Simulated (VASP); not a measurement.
These are PBE GGA, VASP's PBE PAW potentials (set 64) (plane waves; VASP 6.6.1) values and carry that method's errors.

The input files of a VASP run:

### KPOINTS
```
Regular mesh
0
Gamma
 1 1 1
0 0 0
```

**POSCAR**
```
CSi62
1
   10.9370747000     0.0000000000     0.0000000000
    0.0000000000    10.9370747000     0.0000000000
    0.0000000000     0.0000000000    10.9370747000
Si C
62 1
Direct
  0.4994269092   0.9994500867   0.9994377788
  0.6290745112   0.1232152127   0.1234724548
  0.7527588265   0.2484720834   0.9966627920
  0.8765859284   0.3727973949   0.1229223810
  0.7529319678   0.9963838799   0.2482457391
  0.8764314392   0.1226892731   0.3729112775
  0.0009525497   0.9996851955   0.9996485362
  0.1276929151   0.1244579269   0.1246393770
  0.2531670726   0.2507256957   0.0010759104
  0.3809777390   0.3759764203   0.1300581609
  0.5010614605   0.5004116772   0.9996137743
  0.6257443534   0.6229255363   0.1272164595
  0.7492963657   0.7480554961   0.9994499956
  0.8766174347   0.8715723742   0.1235060597
  0.2529905770   0.0008390085   0.2506806403
  0.3804506200   0.1294013086   0.3761605826
  0.5086960072   0.2482981421   0.2492685167
  0.7484555404   0.4925877333   0.2470001766
  0.8699859692   0.6199989147   0.3742323298
  0.5008312637   0.9993942991   0.5005083408
  0.6256335807   0.1271403461   0.6228422468
  0.7477516107   0.2467594225   0.4919106805
  0.8694131708   0.3741718988   0.6193738346
  0.7493898485   0.9995476787   0.7480730624
  0.8763956387   0.1235598035   0.8718834006
  0.0010819291   0.4997752891   0.9991929374
  0.1282289739   0.6222454520   0.1297668152
  0.2492621453   0.7502078419   0.0027705429
  0.3771814356   0.8716087779   0.1294967691
  0.0020733138   0.2487391822   0.2487054463
  0.1255386108   0.3743601858   0.3746973424
  0.2586580058   0.5001603218   0.2591142971
  0.3880023321   0.6123679346   0.4013183536
  0.5002027036   0.7419158551   0.2582158501
  0.6248638452   0.8739682581   0.3746787435
  0.0011493360   0.9991397670   0.5000546718
  0.1281843137   0.1296954474   0.6224639529
  0.2585968170   0.2591249548   0.5001901602
  0.3881542790   0.4011917217   0.6123172421
  0.5987566570   0.6126969795   0.6127820262
  0.7416848685   0.7415970732   0.4997840405
  0.8706620259   0.8713001701   0.6224400766
  0.2492501862   0.0027406834   0.7503966449
  0.3772290587   0.1294785845   0.8718204390
  0.5002410128   0.2583882103   0.7418368965
  0.6248599430   0.3744308874   0.8741950295
  0.7415667754   0.4997321699   0.7414350991
  0.8705932891   0.6221396202   0.8714936685
  0.9994779163   0.7470013423   0.2511248352
  0.1266812732   0.8739896415   0.3749507992
  0.9992305881   0.4989348803   0.4987850758
  0.1226235150   0.6255728206   0.6259712181
  0.2503586970   0.7488910717   0.5017354983
  0.3728695180   0.8762787625   0.6264202232
  0.9991409933   0.2510910922   0.7468295200
  0.1266819192   0.3749475821   0.8739844428
  0.2505750820   0.5015113547   0.7489090129
  0.3729562728   0.6260093278   0.8765931550
  0.4975226184   0.7497312924   0.7499097263
  0.6255758573   0.8742129262   0.8742031012
  0.9972806054   0.7499505142   0.7501623198
  0.1245785174   0.8748157709   0.8750638308
  0.4677644690   0.5327874439   0.5328086875
```

### INCAR
```
# general
SYSTEM     = CSi62
PREC       = Normal
ENCUT      = 400
LREAL      = Auto
LASPH      = .TRUE.
ISYM       = 0
NELECT     = 251.0

# electronic loop
EDIFF      = 1E-6
NELM       = 100
NELMIN     = 4
ALGO       = Fast

# smearing
ISMEAR     = 0
SIGMA      = 0.05

# functional
GGA        = PE

# spin
ISPIN      = 2
MAGMOM     = 63*0.0476
NUPDOWN    = 3

# output
LWAVE      = .TRUE.
LCHARG     = .FALSE.
LORBIT     = 11

# other
LHYPERFINE = .TRUE.
```

POTCAR, in this order: Si C (PBE.64 set). Program: vasp_gam. Read from the step before: WAVECAR.

At this cut-off the stress carries a Pulay error, which pulls relaxed volumes low. The cell is charged, with a uniform compensating background. NUPDOWN holds the defect in a high-spin state with three unpaired electrons, which needn't be its ground state.  The supercell is sampled at Γ alone, which is coarse: total energies, pressure and levels can be off, energies of defects by several tenths of an eV.

Q: What does the run give for the energy per atom (σ→0) and pressure?

A: 
```json
{
  "energy per atom (σ→0)": "-5.402 eV/atom",
  "pressure": "-2.05 GPa"
}
```

### OSZICAR
```
       N       E                     dE             d eps       ncg     rms          rms(c)
DAV:   1    -0.340326693152E+03   -0.34033E+03   -0.40567E-05   800   0.152E-02    0.715E-03
RMM:   2    -0.340326689528E+03    0.36241E-05   -0.11941E-05   684   0.617E-03    0.257E-03
RMM:   3    -0.340326689352E+03    0.17557E-06   -0.72732E-06   578   0.359E-03    0.186E-03
RMM:   4    -0.340326689406E+03   -0.53355E-07   -0.81564E-07   409   0.181E-03
   1 F= -.34032669E+03 E0= -.34031142E+03  d E =-.305461E-01  mag=     3.0000
```

The cell is a supercell with a defect, built from Si (diamond): C_Si-vac_Si, charge +1.
